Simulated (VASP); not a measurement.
VASP runs on Ag2Sn2Sr (space group I4/mmm) share one base input (PBEsol GGA, plane waves, VASP's PBE PAW potentials (set 64)) and change the settings named in each case.

**INCAR**
```
ALGO=Normal
EDIFF=1E-6
ENCUT=300
GGA=PS
ISIF=2
ISMEAR=0
LASPH=.True.
LCHARG=.False.
LMAXMIX=4
LREAL=.False.
LWAVE=.False.
NELM=100
PREC=Accurate
SIGMA=0.2
SYSTEM=Sr(AgSn)2
```

**KPOINTS**
```
Automatic mesh
0
Gamma
6 6 6
0 0 0
```

### POSCAR
```
Sr(AgSn)2
1
   -2.3350000000     2.3350000000     5.8650000000
    2.3350000000    -2.3350000000     5.8650000000
    2.3350000000     2.3350000000    -5.8650000000
Sr Sn Ag
1 2 2
Direct
  0.0000000000   0.0000000000   0.0000000000
  0.3810000000   0.3810000000   0.0000000000
  0.6190000000   0.6190000000   0.0000000000
  0.7500000000   0.2500000000   0.5000000000
  0.2500000000   0.7500000000   0.5000000000
```

POTCAR, in this order: Sr_sv Sn_d Ag (PBE.64 set). Program: vasp_std.

| change | E(σ→0) (eV/atom) | pressure (GPa) | largest force (eV/Å) | −TS (eV) |
|---|---|---|---|---|
| base run | -3.7751 | -2.08 | 0.323 | -0.0352 |
| GGA removed, POTCAR Sr_sv Sn_d Ag (LDA.64 set) | -4.0702 | -4.23 | 0.417 | -0.0358 |
| GGA_COMPAT = .FALSE., LNONCOLLINEAR = .TRUE., LSORBIT = .TRUE., MAGMOM = 0.0 0.0 0.0 0.0 0.0 0.0 0.0 0.0 0.0 0.0 0.0 0.0 0.0 0.0 0.0, program vasp_ncl | -3.8255 | (withheld) | (withheld) | (withheld) |
| KPOINTS 3×3×3 Γ-centred mesh | -3.7377 | -1.77 | 0.563 | -0.1008 |

Some entries are withheld; supply them.

- GGA_COMPAT = .FALSE., LNONCOLLINEAR = .TRUE., LSORBIT = .TRUE., MAGMOM = 0.0 0.0 0.0 0.0 0.0 0.0 0.0 0.0 0.0 0.0 0.0 0.0 0.0 0.0 0.0, program vasp_ncl, pressure (GPa): -2.12
- GGA_COMPAT = .FALSE., LNONCOLLINEAR = .TRUE., LSORBIT = .TRUE., MAGMOM = 0.0 0.0 0.0 0.0 0.0 0.0 0.0 0.0 0.0 0.0 0.0 0.0 0.0 0.0 0.0, program vasp_ncl, largest force (eV/Å): 0.326
- GGA_COMPAT = .FALSE., LNONCOLLINEAR = .TRUE., LSORBIT = .TRUE., MAGMOM = 0.0 0.0 0.0 0.0 0.0 0.0 0.0 0.0 0.0 0.0 0.0 0.0 0.0 0.0 0.0, program vasp_ncl, −TS (eV): -0.0354

Energies of different potentials or functionals have different zeros.  Unless said otherwise, spin-orbit coupling is left out, though it shifts the bands of the heavy elements here. At 300 eV the pressure can carry a Pulay error.

Left out are runs that ran out of time, are held back, or changed the cell or the kind of run, fixed moments of cells without a moment, rows past the twelfth, gaps on odd meshes, pressures of charged cells and columns that move by less than the noise.

The structure comes from a measured Ag2Sn2Sr entry of the Crystallography Open Database, whose conditions weren't checked. The cell was not relaxed at this level, forces remain on its atoms.
